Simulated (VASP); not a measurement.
Method: PBEsol GGA, VASP's PBE PAW potentials (set 64) (plane waves; VASP).

Gaps are without spin-orbit coupling.

Task: Order these relaxed crystals by band gap, smallest first: SnO2, P4_2/mnm (136); GeSe2, I-42d (122); WS2, P6_3/mmc (194); CsPbCl3, R32 (155).

Result: SnO2, P4_2/mnm (136) (0.88 eV), WS2, P6_3/mmc (194) (1.07 eV), GeSe2, I-42d (122) (1.28 eV), CsPbCl3, R32 (155) (1.89 eV)
